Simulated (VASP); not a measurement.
The input files of a VASP run:

File POSCAR:
```
CsBr
1
    4.3758000000     0.0000000000     0.0000000000
    0.0000000000     4.3758000000     0.0000000000
    0.0000000000     0.0000000000     4.3758000000
Cs Br
1 1
Selective dynamics
Direct
  0.0274235568   0.0114264820   0.0000000000 F F F
  0.5000000000   0.5000000000   0.5000000000 F F F
```

**INCAR**
```
SYSTEM = CsBr
PREC = Accurate
ENCUT = 400
EDIFF = 1E-6
NELM = 100
ALGO = Normal
LREAL = .FALSE.
LASPH = .TRUE.
ISMEAR = 0
SIGMA = 0.05
GGA = PE
LMAXMIX = 4
LWAVE = .FALSE.
LCHARG = .FALSE.
ISIF = 2
IBRION = 2
NSW = 40
EDIFFG = -0.01
```

**KPOINTS**
```
Automatic mesh
0
Gamma
5 5 5
0 0 0
```

POTCAR, in this order: Cs_sv Br (PBE.64 set). Program: vasp_std.

Task: What happens when VASP runs on this input?

Result: There is a fault: selective dynamics freezes every atom. The run ends without an error. Against the sound run, the energy per atom (σ→0) rises by 0.003 eV/atom; the pressure increases by 0.06 GPa; the largest force goes up by 0.080 eV/Å; the band gap hardly moves.

standard output:
```
 POSCAR found type information on POSCAR CsBr
 POSCAR found :  2 types and       2 ions
 Reading from existing POTCAR
 Reading from existing POTCAR
 LDA part: xc-table for (Slater+PW92), standard interpolation
 POSCAR, INCAR and KPOINTS ok, starting setup
 WAVECAR not read
 entering main loop
       N       E                     dE             d eps       ncg     rms          rms(c)
DAV:   1     0.867595600901E+02    0.86760E+02   -0.56398E+03   936   0.905E+02
DAV:   2     0.259825196798E-01   -0.86734E+02   -0.81713E+02  1440   0.167E+02
DAV:   3    -0.623993589730E+01   -0.62659E+01   -0.62501E+01  1180   0.519E+01
DAV:   4    -0.629848766910E+01   -0.58552E-01   -0.58534E-01  1084   0.614E+00
DAV:   5    -0.629901317528E+01   -0.52551E-03   -0.52541E-03  1212   0.557E-01    0.181E+00
DAV:   6    -0.605497955891E+01    0.24403E+00   -0.36746E-01  1036   0.305E+00    0.111E+00
DAV:   7    -0.601466742508E+01    0.40312E-01   -0.18134E-01  1208   0.218E+00    0.603E-01
DAV:   8    -0.601761855404E+01   -0.29511E-02   -0.12614E-02  1080   0.801E-01    0.987E-02
DAV:   9    -0.601803924210E+01   -0.42069E-03   -0.23443E-03  1160   0.290E-01    0.801E-02
DAV:  10    -0.601810401548E+01   -0.64773E-04   -0.17186E-04  1112   0.106E-01    0.103E-02
DAV:  11    -0.601810982612E+01   -0.58106E-05   -0.29063E-05  1168   0.330E-02    0.450E-03
DAV:  12    -0.601810995077E+01   -0.12464E-06   -0.60304E-06  1144   0.153E-02
   1 F= -.60181100E+01 E0= -.60181100E+01  d E =-.601811E+01
 curvature:   0.00 expect dE= 0.000E+00 dE for cont linesearch  0.000E+00
 trial: gam= 0.00000 g(F)=  0.000E+00 g(S)=  0.000E+00 ort = 0.000E+00 (trialstep = 0.100E+01)
 search vector abs. value=  0.100E-09
 reached required accuracy - stopping structural energy minimisation
```

**OUTCAR**
```
------------------------ aborting loop because EDIFF is reached ----------------------------------------
  FORCE on cell =-STRESS in cart. coord.  units (eV):
  Direction    XX          YY          ZZ          XY          YZ          ZX
  --------------------------------------------------------------------------------------
  Total        0.0940817      0.1015216      0.1026313      0.0223205      0.0000000      0.0000000
  in kB        1.7990498      1.9413173      1.9625382      0.4268172      0.0000000      0.0000000
  external PRESSURE =       1.9009684 kB  Pullay stress =       0.0000000 kB
  volume of cell :       83.79
      direct lattice vectors                 reciprocal lattice vectors
     4.375800000  0.000000000  0.000000000     0.228529640  0.000000000  0.000000000
     0.000000000  4.375800000  0.000000000     0.000000000  0.228529640  0.000000000
     0.000000000  0.000000000  4.375800000     0.000000000  0.000000000  0.228529640
 POSITION                                       TOTAL-FORCE (eV/Angst)
 -----------------------------------------------------------------------------------
      0.12000      0.05000      0.00000        -0.074200     -0.032033      0.000000
      2.18790      2.18790      2.18790         0.074200      0.032033      0.000000
 -----------------------------------------------------------------------------------
    total drift:                               -0.000032     -0.000054     -0.000000
  FREE ENERGIE OF THE ION-ELECTRON SYSTEM (eV)
  ---------------------------------------------------
  free  energy   TOTEN  =        -6.0181099508 eV

  energy  without entropy=       -6.0181099508  energy(sigma->0) =       -6.01810995

 reached required accuracy - stopping structural energy minimisation
```
(Selected blocks of OUTCAR.)

To mend it, correct POSCAR.
POSCAR:
```
CsBr
1
    4.3758000000     0.0000000000     0.0000000000
    0.0000000000     4.3758000000     0.0000000000
    0.0000000000     0.0000000000     4.3758000000
Cs Br
1 1
Direct
  0.0274235568   0.0114264820   0.0000000000
  0.5000000000   0.5000000000   0.5000000000
```
The mended run (PBE GGA, plane waves, VASP's PBE PAW potentials (set 64)) converges, and its OSZICAR ends with
```
   6 F= -.60233007E+01 E0= -.60233007E+01  d E =-.519073E-02
```

The compound is CsBr in the CsCl type structure. The cell was not relaxed at this level, atoms are displaced from their ideal sites.
